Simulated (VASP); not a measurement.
All values below come from LDA (Ceperley-Alder, Perdew-Zunger), VASP's LDA PAW potentials (set 64) (plane waves; VASP).

Input for VASP

### INCAR
```
SYSTEM  =  Ta5Si3
PREC  =  Accurate; ENCUT  =  400; LREAL  =  Auto
LASPH  =  .TRUE.
EDIFF  =  1E-7; NELM  =  100; ALGO  =  Normal
LMAXMIX  =  6
ISMEAR  =  -5
ISIF  =  2
LWAVE  =  .FALSE.; LCHARG  =  .TRUE.; LORBIT  =  11
NEDOS  =  601
LEFG  =  .TRUE.
```

File POSCAR:
```
Ta5Si3
1
   -3.2357168114     3.2357168114     5.8706109096
    3.2357168114    -3.2357168114     5.8706109096
    3.2357168114     3.2357168114    -5.8706109096
Si Ta
6 10
Direct
  0.2500000000   0.2500000000   0.0000000000
  0.7500000000   0.7500000000   0.0000000000
  0.8700326070   0.3700326070   0.2400652140
  0.3700326070   0.1299673930   0.5000000000
  0.1299673930   0.6299673930   0.7599347860
  0.6299673930   0.8700326070   0.5000000000
  0.8151565582   0.3151565582   0.8297867920
  0.3151565582   0.4853697662   0.5000000000
  0.4853697662   0.9853697662   0.1702132080
  0.9853697662   0.8151565582   0.5000000000
  0.6848434418   0.5146302338   0.5000000000
  0.1848434418   0.6848434418   0.1702132080
  0.0146302338   0.1848434418   0.5000000000
  0.5146302338   0.0146302338   0.8297867920
  1.0000000000   1.0000000000   0.0000000000
  0.5000000000   0.5000000000   0.0000000000
```

### KPOINTS
```
kpoints
0
gamma
8 8 8
```

POTCAR, in this order: Si Ta_pv (LDA.64 set). Program: vasp_std.

Unless said otherwise, spin-orbit coupling is left out, though it shifts the bands of the heavy elements here.

### Question
Estimate the energy per atom (σ→0), band gap (on the k-mesh).

### Answer

```yaml
energy per atom (σ→0): -10.907 eV/atom
band gap (on the k-mesh): none (metal, semimetal or under 0.01 eV)
```

OSZICAR:
```
...
DAV:  10    -0.174518219831E+03    0.12530E-02   -0.15194E-02 11096   0.524E-01    0.276E-01
DAV:  11    -0.174517998214E+03    0.22162E-03   -0.14276E-03 11928   0.141E-01    0.124E-01
DAV:  12    -0.174517944835E+03    0.53378E-04   -0.33470E-04 12008   0.985E-02    0.254E-02
DAV:  13    -0.174517949109E+03   -0.42736E-05   -0.40974E-05 11528   0.308E-02    0.149E-02
DAV:  14    -0.174517949265E+03   -0.15630E-06   -0.44438E-06 11392   0.820E-03    0.234E-03
DAV:  15    -0.174517948414E+03    0.85122E-06   -0.55288E-07 10152   0.340E-03    0.126E-03
DAV:  16    -0.174517948376E+03    0.37851E-07   -0.43617E-08  6296   0.885E-04
   1 F= -.17451795E+03 E0= -.17451795E+03  d E =0.000000E+00
```

The structure comes from a measured Ta5Si3 entry (I4/mcm) of the Crystallography Open Database, whose conditions weren't checked. It was relaxed first.
